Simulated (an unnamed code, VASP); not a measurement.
# V2NO2 in two plane-wave programs, part 3 of 3

Wanted: the spread between two codes on one cell, functional and k mesh. The cell is taken from a series of runs on this material, whose earlier steps may have relaxed, scaled, displaced or heated it; both programs get it as it stands.

VASP 6.6.1 and the unnamed code.

So far: Starting point; VASP: zone-centre phonons, PBEsol.

### Step 3. The unnamed code: zone-centre phonons, PBEsol

Level of this step: the unnamed code beside VASP: Kohn-Sham DFT, plane waves, PBEsol (unnamed code).

The unnamed code runs on its PAW soft_1 files.

The same cell, functional, mesh and smearing now go to the unnamed code, which takes its cutoff from its data sets.

Input file input.yaml:

```yaml
crystal:
  lattice:
    - [2.8714334083, 0.0, 0.0]
    - [-1.4357167041, 2.4867342769, 0.0]
    - [0.0, 0.0, 32.6]
  atoms:
    - { symbol: "N", position: [0.0, 0.0, 0.3067484663] }
    - { symbol: V, position: [0.3333333333, 0.6666666667, 0.3417799602] }
    - { symbol: V, position: [0.6666666667, 0.3333333333, 0.2717169724] }
    - { symbol: O, position: [0.6666666667, 0.3333333333, 0.3723333869] }
    - { symbol: O, position: [0.3333333333, 0.6666666667, 0.2411635456] }
  periodic: [true, true, false]
kpoints:
  mp_grid: { grid: [18, 18, 1] }
hamiltonian:
  xc: pbesol
  pseudopotentials: { kind: paw, paw: { folder: soft_1 }, xc_functional: pbe }
scf:
  occupations: { method: methfessel_paxton, width: 0.2 }
output:
  eigenvalues: true
phonons:
  method: dfpt
```

On the command line:

```sh
$ dft run input.yaml --threads 8 --pin off --max-ram 16384MiB --backend cpu --events-out ev --progress --plain --runs-dir out
```

Numbers of over 12 decimals in the logs are rounded to 6 here.

The program printed:

```text
Warning: crystal.symmetry: narrowed to the stabiliser of the run's FFT grids — unitary ops 12 → 6. A phonons.method: dfpt run fills in the rows of the dynamical matrix that it does not solve by its symmetry operations, which is exact only for operations that map its FFT grids onto themselves: filled in by any other, the frequencies could depend on the order in which like atoms are typed, or, by more than the grids' own error, on where the crystal sits among the grids' points. Excluded: 6 operations. The run can therefore solve more perturbations, solve them on more k-points, or both, and cost more. [rest of the remark cut]
Engine: dft, aarch64-unknown-linux-gnu
Pseudopotentials: kind: paw
Pseudopotential: N, paw, valence charge 5, recommended cutoff 420 eV (normal), soft_1/N.paw
Pseudopotential: V, paw, valence charge 13, recommended cutoff 420 eV (normal), soft_1/V.paw
Pseudopotential: O, paw, valence charge 6, recommended cutoff 420 eV (normal), soft_1/O.paw
Functional definition: PBEsol
  exchange = pbesol_x
  correlation = pbesol_c
Crystal: 5 atoms, lattice volume = 232.780 Å³
Basis set: ecut = 420 eV, 4573 PW (Γ), exchange–correlation on 40×40×450 points (8 copies of the dense FFT grid, shifted against one another)
Bands: 27, of which v1, the nominal top of the filled ones, is band 22 counted from 1 (21 counted from 0)
Symmetry: 12 space group operations
k-points: 91 of 324 (irreducible under 2 space group operations, time reversal used)
Non-local potential: N, projectors of the file, l = 0: 2, l = 1: 2, l = 2: 1
Non-local potential: V, projectors of the file, l = 0: 3, l = 1: 2, l = 2: 3, l = 3: 1
Non-local potential: O, projectors of the file, l = 0: 2, l = 1: 2, l = 2: 1
PAW form: soft (Blöchl's): semilocal exchange-correlation on the pseudo side does not see the compensation charge
PAW frozen core: N, regenerated for the run's functional, and the local potential with it (the file was generated under x = pbe(κ = 0.804, μ = 0.219515), c = pbe(β = 0.066725))
PAW frozen core: V, regenerated for the run's functional, and the local potential with it (the file was generated under x = pbe(κ = 0.804, μ = 0.219515), c = pbe(β = 0.066725))
PAW frozen core: O, regenerated for the run's functional, and the local potential with it (the file was generated under x = pbe(κ = 0.804, μ = 0.219515), c = pbe(β = 0.066725))
PAW one-centre angular grid: N, 110 points (default); XC on 64 Gauss nodes
PAW one-centre angular grid: V, 590 points (default); XC on 64 Gauss nodes
PAW one-centre angular grid: O, 110 points (default); XC on 64 Gauss nodes
Initial density: superposition of atomic densities (neutral atoms: chi_scale 0, normalization atom)
Initial wavefunctions: pseudopotential atomic-orbital guess
Functional: x = pbesol(κ = 0.804, μ = 0.123457), c = pbesol(β = 0.046)
SCF iter   1: F=—  HF=-7280.113190 eV  |F-HF|=—  |Δ(HF+E_count)|=         —  Δρ=9.84e-2  dr2=2.41e1  ethr=3.10e-3  ⟨swp⟩=12.2  Hψ=18090  notcnv=0
preconditioner: auto → LDOS  [metal: Δε(μ)=0.041 eV  Ē_g=10.950 eV  σ=0.200 eV  W_gap=0.17  n_scr=20 (ndim 8)  ℏωp=12.6 eV  f_vac=0.769  D(μ)=1.69/eV (n_scr^D=10)  β→1.0]
SCF iter   2: F=—  HF=-7281.037097 eV  |F-HF|=—  |Δ(HF+E_count)|=   9.24e-1  S|Δr|=    0.00e0  Δρ=1.70e-1  dr2=7.13e1  ethr=3.10e-3  ⟨swp⟩=5.1  Hψ=8929  notcnv=0  defer=13  recentre
SCF iter   3: F=—  HF=-7275.420593 eV  |F-HF|=—  |Δ(HF+E_count)|=    5.62e0  S|Δr|=    0.00e0  Δρ=3.60e-2  dr2=3.46e0  ethr=3.10e-3  ⟨swp⟩=5.0  Hψ=8926  notcnv=0
SCF iter   4: F=—  HF=-7274.770596 eV  |F-HF|=—  |Δ(HF+E_count)|=   6.50e-1  S|Δr|=    0.00e0  Δρ=5.58e-3  dr2=7.44e-2  ethr=3.10e-3  ⟨swp⟩=3.7  Hψ=6142  notcnv=0
SCF iter   5: F=—  HF=-7274.756766 eV  |F-HF|=—  |Δ(HF+E_count)|=   1.38e-2  S|Δr|=    0.00e0  Δρ=1.65e-3  dr2=7.55e-3  ethr=1.73e-4  ⟨swp⟩=3.5  Hψ=5680  notcnv=0
SCF iter   6: F=—  HF=-7274.756038 eV  |F-HF|=—  |Δ(HF+E_count)|=   7.28e-4  S|Δr|=    0.00e0  Δρ=3.75e-4  dr2=3.48e-4  ethr=1.76e-5  ⟨swp⟩=3.3  Hψ=4475  notcnv=0
SCF iter   7: F=—  HF=-7274.756043 eV  |F-HF|=—  |Δ(HF+E_count)|=   4.55e-6  S|Δr|=    0.00e0  Δρ=1.43e-4  dr2=6.16e-5  ethr=8.09e-7  ⟨swp⟩=3.6  Hψ=5955  notcnv=0
SCF iter   8: F=—  HF=-7274.756043 eV  |F-HF|=—  |Δ(HF+E_count)|=   2.68e-8  S|Δr|=    0.00e0  Δρ=6.31e-5  dr2=1.18e-5  ethr=1.43e-7  ⟨swp⟩=2.1  Hψ=3522  notcnv=0
SCF iter   9: F=—  HF=-7274.756041 eV  |F-HF|=—  |Δ(HF+E_count)|=   1.30e-6  S|Δr|=    0.00e0  Δρ=1.63e-5  dr2=9.92e-7  ethr=2.75e-8  ⟨swp⟩=3.1  Hψ=4921  notcnv=0
SCF iter  10: F=—  HF=-7274.756040 eV  |F-HF|=—  |Δ(HF+E_count)|=   1.38e-6  S|Δr|=    0.00e0  Δρ=2.30e-6  dr2=1.32e-8  ethr=2.31e-9  ⟨swp⟩=3.0  Hψ=4887  notcnv=0
SCF iter  11: F=—  HF=-7274.756040 eV  |F-HF|=—  |Δ(HF+E_count)|=   2.01e-8  S|Δr|=    0.00e0  Δρ=6.04e-7  dr2=5.58e-10  ethr=3.07e-11  ⟨swp⟩=4.2  Hψ=6740  notcnv=0
SCF iter  12: F=—  HF=-7274.756040 eV  |F-HF|=—  |Δ(HF+E_count)|=  6.00e-11  S|Δr|=    0.00e0  Δρ=1.17e-7  dr2=2.50e-11  ethr=1.30e-12  ⟨swp⟩=3.8  Hψ=6037  notcnv=0
SCF iter  13: F=-7274.756040 eV  HF=-7274.756040 eV  |F-HF|=1.46e-11  |Δ(HF+E_count)|=  3.73e-10  S|Δr|=    0.00e0  Δρ=2.67e-8  dr2=1.40e-12  ethr=1.00e-12  ⟨swp⟩=14.8  Hψ=20522  notcnv=0
SCF 1 converged in 13 iterations: F = -7274.756040 eV  dr2 = 1.40e-12
  greatest PAW one-centre occupation: 1.000 electrons in one spin orbital (limit 2), on the V atom at site 2 (counted from 0), in its partial waves of l = 0
DFPT response loops at Γ: preconditioner auto → none (partly filled bands, converged f_vac=0.783); β = 0.50; Broyden in place of MSR1
SCF converged after 13 iterations
Stability not checked: this state was not tested for a lower state beside it, because cold or Methfessel-Paxton smearing, or corrected tetrahedra, fill the levels in a way that the test cannot read (fill_not_monotonic; see scf.lower_state_search)
Free energy (F): -7274.756040 eV
Harris-Foulkes:  -7274.756040 eV  (|F-HF|=1.46e-11)
Internal energy: -7274.754212 eV  (E = F + TS)
E sigma→0 (E₀):  -7274.755583 eV
Entropy (-TS):   -0.001828 eV (-0.366 meV/atom)
Fermi energy:    -6.314225 eV
Step filling:    the computed levels leave a gap of 0.0132 eV = 0.1 smearing widths at the electron count; against every level under it full and every level over it empty, smearing changes F+E_penalty+E_count by -2.271 meV and its σ→0 estimate by -1.814 meV
--- Per-component energies (eV) ---
  E_band       = -1212.995678
  E_kinetic    = 1058.423801
  E_local      = -153251.269998  (includes V_loc(G=0)·N_el)
  E_nonlocal   = 301.390458
  E_hartree    = 75876.571195
  E_xc         = -430.397605
  E_vxc        = -548.838556  (∫ρ·V_xc dr)
  E_paw        = -2632.006904  (= ΣΔE_a)
  E_vpaw       = -525.848452  (= ΣTr[D̂ρ^β])
  E_aug_tail   = 0.004715  (compensation charges beyond the density's cutoff)
  E_ewald      = 71802.132092
  E_core_change = 0.398033  (= ΣΔE_core)
  E_smearing   = -0.001828  (= −TS)
  E_closure    = 0.000000  (closes the sum)
  Σ components = -7274.756040   (vs F -7274.756040, Δ=0.00e0)
--- Band table (eV; the first three rows and the last of 91) ---
  k-point 0: bands = [... 18 lower, -8.7923, -8.7923, -7.4746, -7.4746, -6.4011, -6.2177, -6.2177, -4.8798, ... 1 higher]
  k-point 1: bands = [... 18 lower, -9.0149, -8.9882, -7.3387, -7.2757, -6.5091, -6.2069, -6.0630, -4.8958, ... 1 higher]
  k-point 2: bands = [... 18 lower, -9.3667, -8.8466, -7.2583, -6.9163, -6.4681, -6.1362, -5.8623, -4.9353, ... 1 higher]
  k-point 90: bands = [... 18 lower, -10.5030, -10.0230, -6.9395, -6.2686, -5.8332, -5.3571, -5.2248, -5.1765, ... 1 higher]
--- Phonons (Γ-DFPT): 10 representative perturbations + reference, on 91 of 324 k-points (Σ response iterations 61) ---
  ASR residual: 3.999e-5 → 0.000e0 eV/Å²; symmetrization residual: 9.273e-6 eV/Å²
  The last average, over the group as it would stand without the narrowing to the FFT grids, took up to 1.031e-6 eV/Å² of the zone centre's force constants
  ASR residual per site (eV/Å²): 3.06e-6 3.99e-5 4.00e-5 3.91e-5 3.94e-5
  Γ frequencies (cm⁻¹): 0.00 0.00 0.00 128.12 128.12 267.74 348.21 348.21 393.24 393.24 551.92 586.05 603.54 603.54 656.43
  non-analytic LO–TO correction: not included (Born effective charges unavailable; polar crystals: no LO–TO splitting at Γ)
```

The job ended after 2.1 min (8 threads of Arm Neoverse V2, shared host; peak memory 2.2 GiB).

The column dr2 measures how far the density is from self-consistency, as an energy; F and HF (Harris–Foulkes) agree once it is small.

### Step 4. Comparison

Known differences besides the potentials themselves: the unnamed code cuts the interaction across the vacuum, VASP repeats the sheet without a dipole correction; the cutoff is 420 eV in the unnamed code and 600 eV in VASP; the unnamed code makes its cores anew for this functional, VASP keeps those of its PBE data sets. Total energies have different zeros and are not compared.

Both answers:

```tsv
quantity	unnamed code	VASP	difference
optical mode 1 to 2 (cm⁻¹)	128.1	129.7	-1.21 %
optical mode 3 (cm⁻¹)	267.7	268.3	-0.22 %
optical mode 4 to 5 (cm⁻¹)	348.2	352.2	-1.12 %
optical mode 6 to 7 (cm⁻¹)	393.2	396.1	-0.73 %
optical mode 8 (cm⁻¹)	551.9	552.3	-0.07 %
optical mode 9 (cm⁻¹)	586.0	589.6	-0.60 %
optical mode 10 to 11 (cm⁻¹)	603.5	604.6	-0.18 %
optical mode 12 (cm⁻¹)	656.4	656.9	-0.07 %
```

Modes are paired by rising frequency, not by their patterns, so a pair may set unlike modes beside each other; they are those without the splitting of longitudinal modes. Where the cell holds vacuum, a pressure given here is an average over it and none of the material.

### Step 5. Summary of results

| Item | Value |
| --- | --- |
| r.m.s. difference of the optical zone-centre modes, each program's sorted by frequency (zone-centre phonons, PBEsol) | 2.4 cm⁻¹ |
| difference in optical mode 1 to 2 (zone-centre phonons, PBEsol) | -1.2 % |

What this shows: The r.m.s. difference of the optical zone-centre modes, each program's sorted by frequency is 2.4 cm⁻¹ (zone-centre phonons, PBEsol). Among the rows given in per cent, the largest difference of the zone-centre phonons, PBEsol pair is in optical mode 1 to 2, -1.2 %. How closely two codes agree says nothing of how well the functional describes the real material.

[Lines on the potential files, build, host, timing and source positions are cut from VASP's logs without a mark.]

[Logs are printed without paths, hosts, clocks, repeated set-up lines and the standing remarks that a program may print on its own settings, such as how far it seeks lower states.]

[Hosts, paths, dates, database ids (printed as entryN), source tags and the programs' standing remarks are cut or masked in the printed files.]

[VASP runs that did not converge can be left out without a line of their own.]
